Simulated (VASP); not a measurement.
All values below come from PBE GGA with D3 dispersion (Becke-Johnson damping), VASP's PBE PAW potentials (set 64) (plane waves; VASP).

The input files of a VASP run:

**INCAR**
```
# general
SYSTEM=C
PREC  =Accurate
ENCUT =520
LREAL =.FALSE.
LASPH =.TRUE.   # aspherical one-centre terms

# electronic loop
EDIFF =1E-7   # SCF stop (eV)
NELM  =100
ALGO  =Normal   # blocked Davidson

# smearing
ISMEAR=-5

# functional
GGA   =PE
IVDW  =12

# ions
ISIF  =2   # forces and stress, cell fixed

# output
LWAVE =.FALSE.
LCHARG=.TRUE.
LORBIT=11
NEDOS =601
```

File POSCAR:
```
C
1
    1.2331706088     0.7119715093     3.3593609620
   -1.2331706088     0.7119715093     3.3593609620
   -0.0000000000    -1.4239420107     3.3593609612
C
2
Direct
  0.1666458057   0.1666458057   0.1666458057
  0.8333541943   0.8333541943   0.8333541943
```

**KPOINTS**
```
Automatic mesh
0
Gamma
14 14 14
0 0 0
```

POTCAR, in this order: C (PBE.64 set). Program: vasp_std.

### Question
Predict the energy per atom (σ→0) and the dispersion energy per two-atom cell.

### Answer

```
Quantity                               Result
---------------------  ----------------------
energy per atom (σ→0)  -903.9 kJ/mol of atoms
dispersion energy              -0.312 eV/cell
```

File OSZICAR:
```
...
DAV:   7    -0.184209161378E+02    0.28431E+00   -0.10105E+00  5848   0.712E+00    0.101E+00
DAV:   8    -0.184234401222E+02   -0.25240E-02   -0.10058E-02  5640   0.897E-01    0.615E-02
DAV:   9    -0.184234847445E+02   -0.44622E-04   -0.27142E-04  7048   0.144E-01    0.427E-02
DAV:  10    -0.184235693308E+02   -0.84586E-04   -0.99155E-05  5072   0.904E-02    0.154E-02
DAV:  11    -0.184235694917E+02   -0.16090E-06   -0.41975E-06  6656   0.156E-02    0.163E-03
DAV:  12    -0.184235697064E+02   -0.21469E-06   -0.41289E-07  4984   0.595E-03    0.262E-04
DAV:  13    -0.184235697028E+02    0.36574E-08   -0.79839E-09  4720   0.799E-04
   1 F= -.18735715E+02 E0= -.18735715E+02  d E =0.000000E+00
```

The structure comes from a measured entry for rhombohedral graphite (R-3m) of the Crystallography Open Database, whose conditions weren't checked. It was relaxed first.
